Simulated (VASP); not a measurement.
## NaF in VASP 6.6.1, single-point calculation

INCAR

```
NSW = 0
SIGMA = 3
LCHARG = .FALSE.
LASPH = .TRUE.
LREAL = .FALSE.
ISIF = 2
ISMEAR = 0
GGA = PE
NELM = 73
IBRION = -1
ENCUT = 520
PREC = Accurate
LWAVE = .FALSE.
EDIFF = 1E-7
NBANDS = 14
```

KPOINTS

```
KPOINTS created by Atomic Simulation Environment
0
Gamma
10 10 10
0 0 0
```

POSCAR

```
Na F
 1.0000000000000000
    -0.0101994263000000    2.2954681837000002    2.2954681837000002
     2.2954681837000002   -0.0101994263000000    2.2954681837000002
     2.2954681837000002    2.2954681837000002   -0.0101994263000000
 Na  F
   1   1
Cartesian
  0.0000000000000000  0.0000000000000000  0.0000000000000000
  2.2903684705500003  2.2903684705500003  2.2903684705500003
```

The recommended PBE PAW datasets give the neutral cell 14 valence electrons.

Command

```
mpirun -np 1 vasp_std
```

Problem. Predict the outcome of this run.

Solution. It converged. Results: gap between bands v and c on the k mesh 6.45 eV; least direct gap on the k mesh 6.45 eV; pressure 4.6 GPa. Band v is the last that the valence electrons fill when counted band by band, and c is the next.

OSZICAR

```
N       E                     dE             d eps       ncg     rms          rms(c)
DAV:   1     0.107043988860E+03    0.10704E+03   -0.77642E+03  3332   0.122E+03
DAV:   2    -0.400968422779E+01   -0.11105E+03   -0.10326E+03  3560   0.343E+02
DAV:   3    -0.941499588330E+01   -0.54053E+01   -0.53943E+01  4028   0.686E+01
DAV:   4    -0.945900793626E+01   -0.44012E-01   -0.44010E-01  3686   0.656E+00
DAV:   5    -0.945946107387E+01   -0.45314E-03   -0.45314E-03  4088   0.666E-01    0.536E+00
DAV:   6    -0.860925822608E+01    0.85020E+00   -0.29645E+00  3862   0.148E+01    0.179E+00
DAV:   7    -0.859912568419E+01    0.10133E-01   -0.31261E-02  3416   0.189E+00    0.101E+00
DAV:   8    -0.859903663820E+01    0.89046E-04   -0.25875E-02  3500   0.309E+00    0.150E-01
DAV:   9    -0.859941535874E+01   -0.37872E-03   -0.30404E-03  4116   0.511E-01    0.107E-01
DAV:  10    -0.859940199935E+01    0.13359E-04   -0.55899E-04  3530   0.268E-01    0.146E-02
DAV:  11    -0.859940298368E+01   -0.98433E-06   -0.20206E-05  4034   0.597E-02    0.183E-03
DAV:  12    -0.859940351241E+01   -0.52873E-06   -0.10138E-06  3602   0.101E-02    0.190E-03
DAV:  13    -0.859940353426E+01   -0.21854E-07   -0.34023E-07  3560   0.549E-03
   1 F= -.85994035E+01 E0= -.84500966E+01  d E =-.298614E+00
```

Standard output (part)

```
POSCAR found type information on POSCAR NaF
 POSCAR found :  2 types and       2 ions
 LDA part: xc-table for (Slater+PW92), standard interpolation
 POSCAR, INCAR and KPOINTS ok, starting setup
 WAVECAR not read
 entering main loop
```

These settings aren't sound, so the numbers aren't properties of the crystal.

The fault: smearing far too wide.

On sound settings PBE gives a gap of 6.40 eV on its mesh and a pressure of 3.3 GPa for the intended cell. This run's energy (σ→0) differs from it by 51 meV an atom.

Timing: the VASP run behind this (2 atoms in its input) took 9.9 s (wall time) on one MPI rank of Intel Xeon 6975P-C. The host was shared with other jobs.
